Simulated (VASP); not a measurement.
All values below come from PBE GGA, VASP's PBE PAW potentials (set 64) (plane waves; VASP 6.6.1).

A VASP calculation is set up with these files.

File KPOINTS:
```
Automatic mesh
0
Gamma
1 1 1
0 0 0
```

### INCAR
```
SYSTEM=HCl
PREC=Normal; ENCUT=450; LREAL=Auto
LASPH=.TRUE.; SYMPREC=1E-4
EDIFF=1E-5; NELM=100; NELMIN=4
ALGO=Normal
ISMEAR=0; SIGMA=0.05
GGA=PE
IBRION=2; NSW=70; ISIF=2
EDIFFG=-0.03
LWAVE=.TRUE.; LCHARG=.FALSE.
```

POSCAR:
```
HCl
1.0
 12.0000000000   0.0000000000   0.0000000000
  0.0000000000  12.5000000000   0.0000000000
  0.0000000000   0.0000000000  13.0000000000
Cl H
1 1
direct
  0.5000000000   0.5000000000   0.5492300000
  0.5000000000   0.5000000000   0.4507700000
```

POTCAR, in this order: Cl H (PBE.64 set). Program: vasp_gam.

The resulting files:

OUTCAR:
```
 ion  position               nearest neighbor table
   1  0.500  0.500  0.549-   2 1.28
   2  0.500  0.500  0.451-   1 1.28
  LATTYP: Found a simple orthorhombic cell.
 ALAT       =    12.0000000000
 B/A-ratio  =     1.0416666667
 C/A-ratio  =     1.0833333333
 Subroutine PRICEL returns:
 Original cell was already a primitive cell.
 Subroutine GETGRP returns: Found  4 space group operations
The static configuration has the point symmetry C_2v.
The dynamic configuration has the point symmetry C_2v.
 Subroutine INISYM returns: Found  4 space group operations
 Subroutine IBZKPT returns following result:
 Found      1 irreducible k-points:

 Following reciprocal coordinates:
            Coordinates               Weight
  0.000000  0.000000  0.000000      1.000000
   k-points           NKPTS =      1   k-points in BZ     NKDIM =      1   number of bands    NBANDS=      8
   number of dos      NEDOS =    301   number of ions     NIONS =      2
   total plane-waves  NPLWV = 313600
   dimension x,y,z NGX =    64 NGY =   70 NGZ =   70
   dimension x,y,z NGXF=   128 NGYF=  140 NGZF=  140
   ions per type =               1   1
   PREC   = normal    normal or accurate (medium, high low for compatibility)
   ISTART =      0    job   : 0-new  1-cont  2-samecut
   ICHARG =      2    charge: 1-file 2-atom 10-const
   ISPIN  =      1    spin polarized calculation?
   LNONCOLLINEAR =      F non collinear calculations
   LSORBIT =      F    spin-orbit coupling
   INIWAV =      1    electr: 0-lowe 1-rand  2-diag
   ENCUT  =  450.0 eV  33.07 Ry    5.75 a.u.  20.76 21.62 22.49*2*pi/ulx,y,z
   NELM   =    100;   NELMIN=  4; NELMDL= -5     # of ELM steps
   EDIFF  = 0.1E-04   stopping-criterion for ELM
   LREAL  =      T    real-space projection
   NLSPLINE    = F    spline interpolate recip. space projectors
   LMAXMIX     =    2 max onsite mixed and CHGCAR
   VOSKOWN=      0    Vosko Wilk Nusair interpolation
   EDIFFG = -.3E-01   stopping-criterion for IOM
   NSW    =     70    number of steps for IOM
   NBLOCK =      1;   KBLOCK =     70    inner block; outer block
   IBRION =      2    ionic relax: 0-MD 1-quasi-New 2-CG
   NFREE  =      1    steps in history (QN), initial steepest desc. (CG)
   ISIF   =      2    stress and relaxation
   ISYM   =      2    0-nonsym 1-usesym 2-fastsym
   TEIN   =    0.0    initial temperature
   TEBEG  =    0.0;   TEEND  =   0.0 temperature during run
   SMASS  =  -3.00    Nose mass-parameter (am)
   PSTRESS=    0.0 pullay stress
   NELECT =       8.0000    total number of electrons
   EFERMI =   0.00;   METHOD = LEGACY
   ISMEAR =     0;   SIGMA  =   0.05  broadening in eV -4-tet -1-fermi 0-gaus
   IALGO  =     38    algorithm
   LDIAG  =      T    sub-space diagonalisation (order eigenvalues)
   IMIX   =      4    mixing-type and parameters
     AMIX     =   0.40;   BMIX     =  1.00
     AMIX_MAG =   1.60;   BMIX_MAG =  1.00
     AMIN     =   0.10
   GGA     = PE    functional components
   VOSKOWN =     0    Vosko Wilk Nusair interpolation
   LHFCALC =     F    Hartree Fock is set to
   LHFONE  =     F    Hartree Fock one center treatment
   AEXX    =    0.0000 exact exchange contribution
   IVDW    =     0    specifies the selected vdW correction
   LEPSILON=     F    determine dielectric tensor
   LRPA    =     F    only Hartree local field effects (RPA)
  energy-cutoff  :      450.00
  volume of cell :     1950.00
      direct lattice vectors                 reciprocal lattice vectors
    12.000000000  0.000000000  0.000000000     0.083333333  0.000000000  0.000000000
     0.000000000 12.500000000  0.000000000     0.000000000  0.080000000  0.000000000
     0.000000000  0.000000000 13.000000000     0.000000000  0.000000000  0.076923077
 k-point     1 :   0.0000 0.0000 0.0000  plane waves:   21118
 maximum number of plane-waves:     21118
```

**OSZICAR**
```
       N       E                     dE             d eps       ncg     rms          rms(c)
DAV:   1     0.661238579250E+02    0.66124E+02   -0.15855E+03    24   0.457E+02
DAV:   2     0.175337119986E+02   -0.48590E+02   -0.48590E+02    32   0.505E+01
DAV:   3    -0.491670075880E+01   -0.22450E+02   -0.22450E+02    24   0.566E+01
DAV:   4    -0.629516846247E+01   -0.13785E+01   -0.13785E+01    16   0.169E+01
DAV:   5    -0.631127299255E+01   -0.16105E-01   -0.16105E-01    24   0.213E+00    0.774E+00
DAV:   6    -0.615276355532E+01    0.15851E+00   -0.25890E-01    32   0.286E+00    0.472E+00
DAV:   7    -0.609838895092E+01    0.54375E-01   -0.21487E-01    24   0.262E+00    0.750E-01
DAV:   8    -0.609320947634E+01    0.51795E-02   -0.22517E-02    24   0.104E+00    0.265E-01
DAV:   9    -0.609410128536E+01   -0.89181E-03   -0.64971E-04    16   0.170E-01    0.142E-01
DAV:  10    -0.609641595110E+01   -0.23147E-02   -0.45621E-04    24   0.137E-01    0.104E-01
DAV:  11    -0.609829326521E+01   -0.18773E-02   -0.58341E-04    24   0.152E-01    0.879E-02
DAV:  12    -0.610058572424E+01   -0.22925E-02   -0.28765E-04    24   0.931E-02    0.198E-02
DAV:  13    -0.610159854481E+01   -0.10128E-02   -0.17427E-04    24   0.647E-02    0.157E-02
DAV:  14    -0.610244234225E+01   -0.84380E-03   -0.88958E-05    24   0.458E-02    0.107E-02
DAV:  15    -0.610269000793E+01   -0.24767E-03   -0.16959E-05    24   0.218E-02    0.294E-03
DAV:  16    -0.610278630741E+01   -0.96299E-04   -0.33717E-06    24   0.972E-03    0.216E-03
DAV:  17    -0.610284042954E+01   -0.54122E-04   -0.26693E-06    16   0.776E-03    0.143E-03
DAV:  18    -0.610286650990E+01   -0.26080E-04   -0.61898E-07    16   0.414E-03    0.703E-04
DAV:  19    -0.610287382122E+01   -0.73113E-05   -0.15806E-07    16   0.196E-03
   1 F= -.61028738E+01 E0= -.61028738E+01  d E =-.610287E+01
       N       E                     dE             d eps       ncg     rms          rms(c)
DAV:   1    -0.610160634694E+01    0.12602E-02   -0.17093E-01    16   0.289E+00    0.448E-01
DAV:   2    -0.610185620009E+01   -0.24985E-03   -0.47999E-03    24   0.662E-01    0.886E-02
DAV:   3    -0.610178391757E+01    0.72283E-04   -0.17415E-04    24   0.976E-02    0.538E-02
DAV:   4    -0.610178728608E+01   -0.33685E-05   -0.96640E-05    24   0.708E-02
   2 F= -.61017873E+01 E0= -.61017873E+01  d E =0.108654E-02
       N       E                     dE             d eps       ncg     rms          rms(c)
DAV:   1    -0.610317681416E+01   -0.13929E-02   -0.72005E-02    16   0.187E+00    0.287E-01
DAV:   2    -0.610329431524E+01   -0.11750E-03   -0.20197E-03    24   0.431E-01    0.610E-02
DAV:   3    -0.610327242552E+01    0.21890E-04   -0.67600E-05    24   0.606E-02    0.380E-02
DAV:   4    -0.610327703669E+01   -0.46112E-05   -0.42130E-05    16   0.472E-02
   3 F= -.61032770E+01 E0= -.61032770E+01  d E =-.403215E-03
```

**OUTCAR**
```
------------------------ aborting loop because EDIFF is reached ----------------------------------------
  FORCE on cell =-STRESS in cart. coord.  units (eV):
  Direction    XX          YY          ZZ          XY          YZ          ZX
  --------------------------------------------------------------------------------------
  Total       -0.0615930     -0.0655672     -0.0735210      0.0000000      0.0000000      0.0000000
  in kB       -0.0506066     -0.0538719     -0.0604070      0.0000000      0.0000000      0.0000000
  external PRESSURE =      -0.0549618 kB  Pullay stress =       0.0000000 kB
  volume of cell :     1950.00
      direct lattice vectors                 reciprocal lattice vectors
    12.000000000  0.000000000  0.000000000     0.083333333  0.000000000  0.000000000
     0.000000000 12.500000000  0.000000000     0.000000000  0.080000000  0.000000000
     0.000000000  0.000000000 13.000000000     0.000000000  0.000000000  0.076923077
 POSITION                                       TOTAL-FORCE (eV/Angst)
 -----------------------------------------------------------------------------------
      6.00000      6.25000      7.14257         0.000000      0.000000      0.001867
      6.00000      6.25000      5.85743         0.000000      0.000000     -0.001867
 -----------------------------------------------------------------------------------
    total drift:                                0.000000     -0.000000      0.000407
  FREE ENERGIE OF THE ION-ELECTRON SYSTEM (eV)
  ---------------------------------------------------
  free  energy   TOTEN  =        -6.1032770367 eV

  energy  without entropy=       -6.1032770367  energy(sigma->0) =       -6.10327704

 reached required accuracy - stopping structural energy minimisation
```
(Selected blocks of OUTCAR.)

**CONTCAR**
```
HCl
   1.00000000000000
    12.0000000000000000    0.0000000000000000    0.0000000000000000
     0.0000000000000000   12.5000000000000000    0.0000000000000000
     0.0000000000000000    0.0000000000000000   13.0000000000000000
  Cl              H
     1     1
Direct
     0.5000000000000000    0.5000000000000000    0.5494287500588830
     0.5000000000000000    0.5000000000000000    0.4505712499411170
```

OUTCAR:
```
 val. band max:       -7.9253744207   @ k =   0.0000   0.0000   0.0000

 cond. band min:      -1.0641138207   @ k =   0.0000   0.0000   0.0000


 Fermi energy:        -7.6273550864

 k-point     1 :       0.0000    0.0000    0.0000
  band No.  band energies     occupation
      1     -21.0907      2.00000
      2     -11.6439      2.00000
      3      -7.9254      2.00000
      4      -7.9254      2.00000
      5      -1.0641      0.00000
      6       0.0737      0.00000
      7       0.6405      0.00000
      8       0.7101      0.00000
```

The cell is a molecule in a box.
